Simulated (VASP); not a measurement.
# YbSi2Ni2 (P1) in VASP: a series of runs, part 2 of 2

VASP 6.6.1.

## Step 3: Single point, PBE, collinear spin, zero start

Input file INCAR:

```
PREC = Accurate
ENCUT = 520
EDIFF = 1E-6
ISMEAR = -1
SIGMA = 0.1
LREAL = F
LASPH = T
NELM = 150
ALGO = Normal
ISIF = 2
LWAVE = F
LCHARG = F
ISPIN = 2
MAGMOM = 0 0 0 0 0
LORBIT = 11
LMAXMIX = 6
GGA = PE
NBANDS = 38
ISYM = 0
```

Input file KPOINTS:

```
Automatic mesh
0
Gamma
  5 5 4
  0 0 0.5
```

Input file POSCAR:

```
YbSi2Ni2
1.0
   -0.0183720000      3.8546420000      0.0055230000
    3.9647390000     -0.0183720000      0.0374010000
    1.9275690000      1.9114000000     -4.8140970000
Ni Si Yb
2 2 1
Direct
    0.7681430000      0.2445230000      0.4613430000
    0.2307140000      0.7476840000      0.5216100000
    0.3751940000      0.3751440000      0.2201120000
    0.6327280000      0.6588810000      0.7428100000
    0.0463260000      0.9731280000      0.9763280000
```

Potentials or basis: VASP PAW PBE potentials, release 64 (Ni, Si, Yb).

Run with:

```sh
cat potpaw_PBE.64/Ni/POTCAR potpaw_PBE.64/Si/POTCAR potpaw_PBE.64/Yb/POTCAR > POTCAR
mpirun -np 1 vasp_std > vasp.out
```

OUTCAR:

```text
PREC = Accurate
   ENCUT = 520
   EDIFF = 1E-6
   ISMEAR = -1
   LREAL = F
   LASPH = T
   NELM = 150
   ISIF = 2
   ISPIN = 2
   LORBIT = 11
   GGA = PE
   ISYM = 0

 ion  position               nearest neighbor table
   1  0.768  0.245  0.461-   3 2.21   4 2.25   3 2.30   4 2.57   2 2.68   2 2.70   2 2.84   2 2.90
                             5 3.07   5 3.07   5 3.08   5 3.23
[... 2162 lines left out ...]
     1.927569000  1.911400000 -4.814097000     0.001952435  0.000305641 -0.206820167

 POSITION                                       TOTAL-FORCE (eV/Angst)
 -----------------------------------------------------------------------------------
      1.84463      3.83823     -2.20756         0.874630     -0.353342     -0.524297
      3.96557      1.87259     -2.48184        -0.548312      0.561304      1.703701
      1.90474      1.86007     -1.04354         0.040894      0.940053     -0.998759
      4.03248      3.84664     -3.54782        -1.687225     -0.143883      0.372676
      5.73929      2.02685     -4.66349         1.320014     -1.004132     -0.553322
 -----------------------------------------------------------------------------------
    total drift:                                0.000921     -0.000770      0.000294

  FREE ENERGIE OF THE ION-ELECTRON SYSTEM (eV)
  ---------------------------------------------------
  free  energy   TOTEN  =       -28.4970075569 eV

  energy  without entropy=      -28.3137271289  energy(sigma->0) =      -28.40536734

 total charge

# of ion       s       p       d       f       tot
--------------------------------------------------
    1        0.492   0.547   8.416   0.000   9.455
    2        0.499   0.547   8.419   0.000   9.465
    3        0.759   0.929   0.000   0.000   1.688
    4        0.765   0.958   0.000   0.000   1.723
    5        2.140   6.085   0.530  13.452  22.206
--------------------------------------------------
tot          4.655   9.066  17.365  13.452  44.538

 magnetization (x)

# of ion       s       p       d       f       tot
--------------------------------------------------
    1       -0.000  -0.000  -0.000   0.000  -0.000
    2        0.000   0.000  -0.000   0.000  -0.000
    3        0.000   0.000   0.000   0.000   0.000
    4        0.000   0.000   0.000   0.000   0.000
    5       -0.000  -0.000  -0.000   0.000   0.000
--------------------------------------------------
tot          0.000   0.000  -0.000   0.000  -0.000
```

stdout:

```text
POSCAR found type information on POSCAR NiSiYb
 POSCAR found :  3 types and       5 ions
 scaLAPACK will be used
 LDA part: xc-table for (Slater+PW92), standard interpolation
 POSCAR, INCAR and KPOINTS ok, starting setup
 FFT: planning ... GRIDC
 FFT: planning ... GRID_SOFT
 FFT: planning ... GRID
 WAVECAR not read
 entering main loop
```

Wall time 17 min (1 thread of Intel Xeon Platinum 8259CL at 2.50GHz (Skylake/Cascade Lake), shared host); peak memory 0.39 GiB.

What came out:

* Free energy: -28.4970 eV
* Pressure: 4.4 GPa
* Largest force: 1.876 eV/Å
* Band gap on the k mesh: zero (filled and empty bands overlap)
* Net moment: 0.00 μB per cell
* Valence electrons inside the program's atomic spheres: Ni 9.46; Si 1.69, 1.72; Yb 22.21

Forces in eV/Å, atoms in the order of the input:
```
Ni   0.875 -0.353 -0.524
Ni  -0.548  0.561  1.704
Si   0.041  0.940 -0.999
Si  -1.687 -0.144  0.373
Yb   1.320 -1.004 -0.553
```

Stress tensor (GPa, compression positive):
```
-0.42 -0.87 -0.34
-0.87  8.33  1.94
-0.34  1.94  5.25
```

Levels at points of the mesh, in eV from the Fermi level:
Spin up:
| k point | band 23 | band 24 | band 25 | band 26 | band 27 | band 28 | band 29 | band 30 |
| --- | --- | --- | --- | --- | --- | --- | --- | --- |
| (0.00, 0.00, 0.12) | -0.48 | -0.43 | -0.41 | -0.36 | 0.25 | 1.88 | 2.23 | 4.01 |
Spin down:
```csv
k point,band 23,band 24,band 25,band 26,band 27,band 28,band 29,band 30
"(0.00, 0.00, 0.12)",-0.48,-0.43,-0.41,-0.36,0.25,1.88,2.23,4.01
```

Caveat: spin-orbit coupling is left out, which moves the levels of the heavy elements; without U or exact exchange the f levels are misplaced, which can shift volumes; forces of over 1 eV/Å act on the atoms, so gaps and moduli don't describe the material at rest.

## Step 4: Single point, RPBE, collinear spin, zero start

Input file INCAR:

```
SYSTEM = YbSi2Ni2
ALGO     = Normal         ! electronic algorithm
EDIFF    = 1E-6           ! SCF threshold, eV
ENCUT    = 520            ! plane-wave cutoff, eV
GGA      = RP             ! functional
ISIF     = 2              ! what is computed and relaxed
ISMEAR   = -1             ! smearing method
ISPIN    = 2              ! spin polarisation
LASPH    = .TRUE.         ! aspherical terms in the spheres
LCHARG   = .FALSE.        ! write CHGCAR
LMAXMIX  = 6              ! l up to which the mixer works
LORBIT   = 11             ! projections on sites
LREAL    = .FALSE.        ! projectors in reciprocal space
LWAVE    = .FALSE.        ! write WAVECAR
MAGMOM   = 0 0 0 0 0      ! initial moments
NBANDS   = 38             ! bands
NELM     = 150            ! most SCF steps
PREC     = Accurate       ! precision mode
SIGMA    = 0.1            ! smearing width, eV
```

KPOINTS is that of step 3.

POSCAR is that of step 3.

Run with:

```sh
cat potpaw_PBE.64/Ni/POTCAR potpaw_PBE.64/Si/POTCAR potpaw_PBE.64/Yb/POTCAR > POTCAR
mpirun -np 1 vasp_std > vasp.out
```

Wall time 24 min (1 thread of Intel Xeon Platinum 8259CL at 2.50GHz (Skylake/Cascade Lake), shared host); peak memory 0.4 GiB.

Results (log left out):

| Property | Result |
| --- | --- |
| Free energy | -26.4056 eV |
| Pressure | 9.2 GPa |
| Largest force | 1.943 eV/Å |
| Band gap on the k mesh | zero (filled and empty bands overlap) |
| Net moment | 0.00 μB per cell |
| Valence electrons inside the program's atomic spheres | Ni 9.45, 9.46; Si 1.69, 1.73; Yb 22.25 |

Forces in eV/Å, atoms in the order of the input:
```
Ni   0.917 -0.364 -0.545
Ni  -0.588  0.577  1.759
Si   0.043  0.966 -0.920
Si  -1.739 -0.144  0.283
Yb   1.367 -1.036 -0.578
```

Stress tensor (GPa, compression positive):
```
 4.34 -0.87 -0.34
-0.87 13.32  1.96
-0.34  1.96 10.02
```

Levels at points of the mesh, in eV from the Fermi level:
Spin up:
```csv
k point,band 22,band 23,band 24,band 25,band 26,band 27,band 28,band 29,band 30,band 31
"(0.00, 0.00, 0.12)",-0.50,-0.48,-0.43,-0.41,-0.36,0.26,1.86,2.21,4.03,4.28
```
Spin down:
```csv
k point,band 24,band 25,band 26,band 27,band 28,band 29
"(0.00, 0.00, 0.12)",-0.43,-0.41,-0.36,0.26,1.86,2.21
```

Caveat: the PAW data sets were made with another functional, which shifts forces and pressure a little; spin-orbit coupling is left out, which moves the levels of the heavy elements; without U or exact exchange the f levels are misplaced, which can shift volumes.
